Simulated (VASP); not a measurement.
CaHfH2CN2 (an interface model), 14 atoms in the cell. The cell holds a interface, 14 atoms: a = 3.541 Å, b = 4.336 Å, c = 13.247 Å, α = 92.22°, β = 89.74°, γ = 112.53°. The cell was built by a generator and needn't be a form met in nature.

- Program: VASP 6.6.1
- Task: single point
- Functional: PBE
- Potentials or basis: VASP PAW PBE potentials, release 64 (N, Ca_sv, C, H, Hf_pv)
- Cutoff: 520 eV
- k mesh: 4 × 4 × 1
- Occupations: fermi-dirac, width 0.1 eV
- Spin: no spin polarisation
- Dipole correction: no
- Further INCAR settings: ALGO = Normal; EDIFF = 1e-06; NBANDS = 49

Potentials or basis: VASP PAW PBE potentials, release 64 (N, Ca_sv, C, H, Hf_pv).

Command:

```sh
$ cat potpaw_PBE.64/N/POTCAR potpaw_PBE.64/Ca_sv/POTCAR potpaw_PBE.64/C/POTCAR potpaw_PBE.64/H/POTCAR potpaw_PBE.64/Hf_pv/POTCAR > POTCAR
$ mpirun -np 1 vasp_std > vasp.out
```

Hardware: 1 thread of AMD EPYC 9R14 (Zen 4), on a shared host.

Question: Estimate the wall time of this run.

Answer: Wall time 100 s on 1 thread of AMD EPYC 9R14 (Zen 4), with other jobs on the host, peak memory 0.31 GiB. Counts: scf iterations 19, k points 10.
